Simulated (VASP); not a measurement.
Method: r2SCAN meta-GGA, VASP's PBE PAW potentials (set 64) (plane waves; VASP 6.6.1).

Gaps are without spin-orbit coupling.

Q: Order these relaxed crystals by band gap, smallest first: GaP, P6_3mc (186); PbSe, Fm-3m (225); Al2O3, R-3 (148); B6P, R-3m (166).

A: PbSe, Fm-3m (225) (0.67 eV), GaP, P6_3mc (186) (1.74 eV), B6P, R-3m (166) (2.69 eV), Al2O3, R-3 (148) (6.92 eV)
